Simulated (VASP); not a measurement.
Crystal: TbO.

```
Tb O
1.0
     2.78384    0.00000    0.00000
     0.00000    2.78384    0.00000
     0.00000    0.00000    2.78384
Tb O
1 1
Direct
  0.00000 0.00000 0.00000
  0.50000 0.50000 0.50000
```

The cell comes from a database or a generator and needn't be the stable form of this composition.

Base run:

```yaml
Program: VASP 6.6.1
Functional: r2SCAN
Potentials_or_basis: VASP PAW PBE potentials, release 64 (Tb, O)
Cutoff: 520 eV
k_mesh: 7 × 7 × 7
Occupations: gaussian, width 0.05 eV
Spin: collinear spin, ferromagnetic start
Starting_moments: "[6.0, 0.0] μB"
Hubbard_terms: Tb f U = 3 eV
```

Its results: pressure 42.5 GPa; site moments Tb +5.99; O -0.01 μB.

**Question.** The run is repeated on the same cell with these changes: fixed moment from none to 0 μB. What comes out?

**Answer.** Pressure 45.2 GPa; site moments Tb -0.09; O +0.03 μB.

Caveats: the magnetic or orbital state may not be the lowest; the pressure on the cell as given is tens of GPa; the PAW data sets were made with another functional, which shifts forces and pressure a little; the moment is held away from its start (some runs); the total moment is fixed, so each spin has its own Fermi level (some runs).

Of two timed runs behind this (r2SCAN+U single point; inputs of 2 atoms), the shorter needed 63 s of wall time and the longer 85 s, on one MPI rank of Intel Xeon 6975P-C (Granite Rapids). Launch command: `mpirun -np 1 vasp_std > vasp.out`. The hosts were shared, so the times are rough.
